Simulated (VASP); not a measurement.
Method: PBE GGA, VASP's PBE PAW potentials (set 64) (plane waves; VASP 6.6.1).

VASP input:

File KPOINTS:
```
Automatic mesh
0
gamma
 7 7 7
```

POSCAR:
```
HgSe
6.0982020
  0.0000000000   0.5000000000   0.4859691430
  0.4970845505   0.0000000000   0.4859691430
  0.4970845505   0.5000000000   0.0000000000
Hg Se
1 1
Cartesian
  0.0000000000   0.0000000000   0.0000000000
  0.2573178059   0.2500000000   0.2429845715
```

INCAR:
```
ENCUT  =  400
NELM  =  100   # most electronic steps
ALGO  =  Normal
LMAXMIX  =  6
GGA  =  PE
PREC  =  Accurate
SYSTEM  =  HgSe
LCHARG  =  .False.
ISMEAR  =  0   # Gaussian
LREAL  =  .False.   # projection in real space or not
EDIFF  =  1E-6   # SCF stop (eV)
LWAVE  =  .False.
LASPH  =  .True.   # aspherical one-centre terms
SIGMA  =  0.05   # width (eV)
ISIF  =  2   # forces and stress, cell fixed
```

POTCAR, in this order: Hg Se (PBE.64 set). Program: vasp_std.

Output

**OSZICAR**
```
       N       E                     dE             d eps       ncg     rms          rms(c)
DAV:   1     0.974150211152E+02    0.97415E+02   -0.75650E+03  2656   0.999E+02
DAV:   2    -0.565517253423E+00   -0.97981E+02   -0.93663E+02  2985   0.260E+02
DAV:   3    -0.424556606486E+01   -0.36800E+01   -0.36694E+01  3095   0.519E+01
DAV:   4    -0.426249038377E+01   -0.16924E-01   -0.16923E-01  2840   0.362E+00
DAV:   5    -0.426258724724E+01   -0.96863E-04   -0.96862E-04  3120   0.254E-01    0.902E+00
DAV:   6    -0.396263166256E+01    0.29996E+00   -0.62129E-01  3719   0.123E+01    0.679E+00
DAV:   7    -0.395064665668E+01    0.11985E-01   -0.14989E-01  2810   0.326E+00    0.280E+00
DAV:   8    -0.394961904372E+01    0.10276E-02   -0.20106E-02  2780   0.208E+00    0.250E-01
DAV:   9    -0.394942444294E+01    0.19460E-03   -0.23973E-03  3185   0.793E-01    0.105E-01
DAV:  10    -0.394942546440E+01   -0.10215E-05   -0.20223E-04  2696   0.215E-01    0.321E-02
DAV:  11    -0.394944092405E+01   -0.15460E-04   -0.51210E-05  2690   0.820E-02    0.157E-02
DAV:  12    -0.394943894869E+01    0.19754E-05   -0.13583E-05  3130   0.600E-02    0.539E-03
DAV:  13    -0.394943919913E+01   -0.25044E-06   -0.13300E-06  1973   0.824E-03
   1 F= -.39494392E+01 E0= -.39493704E+01  d E =-.137690E-03
```

### OUTCAR
```
------------------------ aborting loop because EDIFF is reached ----------------------------------------
  FORCE on cell =-STRESS in cart. coord.  units (eV):
  Direction    XX          YY          ZZ          XY          YZ          ZX
  --------------------------------------------------------------------------------------
  Total        2.2863140      2.3050945      2.3624279      0.0000000     -0.4278301      0.0000000
  in kB       66.8654969     67.4147512     69.0915220      0.0000000    -12.5123109      0.0000000
  external PRESSURE =      67.7905901 kB  Pullay stress =       0.0000000 kB
  volume of cell :       54.78
      direct lattice vectors                 reciprocal lattice vectors
     0.000000000  3.049101000  2.963538000    -0.164944536  0.163982761  0.168717256
     3.031322000  0.000000000  2.963538000     0.164944536 -0.163982761  0.168717256
     3.031322000  3.049101000  0.000000000     0.164944536  0.163982761 -0.168717256
  FREE ENERGIE OF THE ION-ELECTRON SYSTEM (eV)
  ---------------------------------------------------
  free  energy   TOTEN  =        -3.9494391991 eV

  energy  without entropy=       -3.9493015096  energy(sigma->0) =       -3.94937035
```
(Selected blocks of OUTCAR.)

The compound is HgSe in the zinc blende structure. The cell was not relaxed at this level, atoms are displaced from their ideal sites.
